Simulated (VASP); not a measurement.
Calculation: r2SCAN meta-GGA, VASP's PBE PAW potentials (set 64) (plane waves; VASP 6.6.1).

VASP ran on this input.

**INCAR**
```
# general
SYSTEM   =  SrSe
PREC     =  Accurate
ENCUT    =  520   # plane-wave cut-off (eV)
LREAL    =  .FALSE.
LASPH    =  .TRUE.

# electronic loop
EDIFF    =  1E-7   # SCF stop (eV)
NELM     =  100   # most electronic steps
ALGO     =  Normal   # blocked Davidson
LMAXMIX  =  4   # l cut-off of mixed one-centre charges
LMIXTAU  =  .TRUE.

# smearing
ISMEAR   =  0
SIGMA    =  0.05   # width (eV)

# functional
METAGGA  =  R2SCAN

# ions
ISIF     =  2

# output
LWAVE    =  .FALSE.
LCHARG   =  .FALSE.
```

KPOINTS:
```
Automatic mesh
0
G
  7 7 7
0 0 0
```

**POSCAR**
```
SrSe
1
    0.0000000000     3.1077757468     3.1077757468
    3.1077757468     0.0000000000     3.1077757468
    3.1077757468     3.1077757468     0.0000000000
Sr Se
1 1
Direct
  0.0000000000   0.0000000000   0.0000000000
  0.5000000000   0.5000000000   0.5000000000
```

POTCAR, in this order: Sr_sv Se (PBE.64 set). Program: vasp_std.

What VASP printed:

**OUTCAR**
```
 ion  position               nearest neighbor table
   1  0.000  0.000  0.000-   2 3.11   2 3.11   2 3.11   2 3.11   2 3.11   2 3.11
   2  0.500  0.500  0.500-   1 3.11   1 3.11   1 3.11   1 3.11   1 3.11   1 3.11
  LATTYP: Found a face centered cubic cell.
 ALAT       =     6.2155514936
 Subroutine PRICEL returns:
 Original cell was already a primitive cell.
 Subroutine GETGRP returns: Found 48 space group operations
The static configuration has the point symmetry O_h .
The dynamic configuration has the point symmetry O_h .
 Subroutine INISYM returns: Found 48 space group operations
 Subroutine IBZKPT returns following result:
 Found     20 irreducible k-points:

 Following reciprocal coordinates:
            Coordinates               Weight
  0.000000  0.000000  0.000000      1.000000
  0.142857  0.000000  0.000000      8.000000
  0.285714  0.000000  0.000000      8.000000
  0.428571  0.000000  0.000000      8.000000
  0.142857  0.142857  0.000000      6.000000
  0.285714  0.142857  0.000000     24.000000
  0.428571  0.142857  0.000000     24.000000
 -0.428571  0.142857  0.000000     24.000000
 -0.285714  0.142857  0.000000     24.000000
 -0.142857  0.142857  0.000000     12.000000
  0.285714  0.285714  0.000000      6.000000
  0.428571  0.285714  0.000000     24.000000
 -0.428571  0.285714  0.000000     24.000000
 -0.285714  0.285714  0.000000     12.000000
  0.428571  0.428571  0.000000      6.000000
 -0.428571  0.428571  0.000000     12.000000
  0.428571  0.285714  0.142857     24.000000
 -0.428571  0.285714  0.142857     48.000000
 -0.428571  0.428571  0.142857     24.000000
 -0.285714  0.428571  0.142857     24.000000
   k-points           NKPTS =     20   k-points in BZ     NKDIM =     20   number of bands    NBANDS=     12
   number of dos      NEDOS =    301   number of ions     NIONS =      2
   total plane-waves  NPLWV =  46656
   dimension x,y,z NGX =    36 NGY =   36 NGZ =   36
...
```

**OSZICAR**
```
       N       E                     dE             d eps       ncg     rms          rms(c)
DAV:   1     0.434835132949E+02    0.43484E+02   -0.75653E+03   480   0.122E+03
DAV:   2    -0.340799676946E+02   -0.77563E+02   -0.72043E+02   580   0.215E+02
DAV:   3    -0.384408522308E+02   -0.43609E+01   -0.43286E+01   684   0.474E+01
DAV:   4    -0.386195933087E+02   -0.17874E+00   -0.17849E+00   712   0.923E+00
DAV:   5    -0.386223216216E+02   -0.27283E-02   -0.27281E-02   668   0.106E+00    0.143E+01
DAV:   6    -0.335379649081E+02    0.50844E+01   -0.19896E+00   596   0.928E+00    0.105E+01
DAV:   7    -0.349798597267E+02   -0.14419E+01   -0.12091E+00   728   0.977E+00    0.146E+00
DAV:   8    -0.342358126939E+02    0.74405E+00   -0.76615E-01   716   0.718E+00    0.199E+00
DAV:   9    -0.340454011349E+02    0.19041E+00   -0.15534E-01   568   0.478E+00    0.802E-01
DAV:  10    -0.341282623110E+02   -0.82861E-01   -0.28069E-02   600   0.170E+00    0.430E-01
DAV:  11    -0.340039260342E+02    0.12434E+00   -0.11763E-01   488   0.348E+00    0.345E-01
DAV:  12    -0.340643411909E+02   -0.60415E-01   -0.15378E-02   520   0.159E+00    0.154E-01
DAV:  13    -0.341474842992E+02   -0.83143E-01   -0.33048E-02   488   0.189E+00    0.112E-01
DAV:  14    -0.341487838464E+02   -0.12995E-02   -0.70363E-04   608   0.278E-01    0.134E-01
DAV:  15    -0.341486840761E+02    0.99770E-04   -0.18145E-05   712   0.300E-02    0.136E-01
DAV:  16    -0.341467377502E+02    0.19463E-02   -0.82122E-05   528   0.109E-01    0.152E-01
DAV:  17    -0.341496754769E+02   -0.29377E-02   -0.22764E-04   512   0.166E-01    0.103E-01
DAV:  18    -0.341492668764E+02    0.40860E-03   -0.24708E-04   528   0.178E-01    0.176E-01
DAV:  19    -0.341525003510E+02   -0.32335E-02   -0.20131E-03   500   0.588E-01    0.149E-01
DAV:  20    -0.341525160041E+02   -0.15653E-04   -0.69436E-05   588   0.100E-01    0.797E-02
DAV:  21    -0.341524772260E+02    0.38778E-04   -0.99524E-06   688   0.388E-02    0.602E-02
DAV:  22    -0.341525083892E+02   -0.31163E-04   -0.36962E-05   532   0.563E-02    0.504E-02
DAV:  23    -0.341525091375E+02   -0.74831E-06   -0.96556E-06   764   0.314E-02    0.452E-02
DAV:  24    -0.341525107492E+02   -0.16117E-05   -0.13888E-06   660   0.144E-02    0.361E-02
DAV:  25    -0.341525091704E+02    0.15789E-05   -0.10539E-06   544   0.158E-02    0.251E-02
DAV:  26    -0.341525126975E+02   -0.35271E-05   -0.14463E-06   516   0.163E-02    0.107E-02
DAV:  27    -0.341525138289E+02   -0.11315E-05   -0.70360E-07   572   0.900E-03    0.463E-03
DAV:  28    -0.341525137447E+02    0.84269E-07   -0.67952E-08   372   0.389E-03
   1 F= -.34152514E+02 E0= -.34152514E+02  d E =-.933193E-20
```

File OUTCAR:
```
------------------------ aborting loop because EDIFF is reached ----------------------------------------
  FORCE on cell =-STRESS in cart. coord.  units (eV):
  Direction    XX          YY          ZZ          XY          YZ          ZX
  --------------------------------------------------------------------------------------
  Total        0.5483811      0.5483811      0.5483811     -0.0000000      0.0000000      0.0000000
  in kB       14.6357184     14.6357184     14.6357184     -0.0000000      0.0000000      0.0000000
  external PRESSURE =      14.6357184 kB  Pullay stress =       0.0000000 kB
  volume of cell :       60.03
      direct lattice vectors                 reciprocal lattice vectors
     0.000000000  3.107775747  3.107775747    -0.160886769  0.160886769  0.160886769
     3.107775747  0.000000000  3.107775747     0.160886769 -0.160886769  0.160886769
     3.107775747  3.107775747  0.000000000     0.160886769  0.160886769 -0.160886769
 POSITION                                       TOTAL-FORCE (eV/Angst)
 -----------------------------------------------------------------------------------
      0.00000      0.00000      0.00000         0.000000      0.000000      0.000000
      3.10778      3.10778      3.10778        -0.000000     -0.000000     -0.000000
 -----------------------------------------------------------------------------------
    total drift:                                0.000000      0.000000      0.000000
  FREE ENERGIE OF THE ION-ELECTRON SYSTEM (eV)
  ---------------------------------------------------
  free  energy   TOTEN  =       -34.1525137447 eV

  energy  without entropy=      -34.1525137447  energy(sigma->0) =      -34.15251374
```
(Selected blocks of OUTCAR.)

The compound is SrSe in the rock salt structure. This cell is one point of a volume scan, at 0.97 of the reference volume.
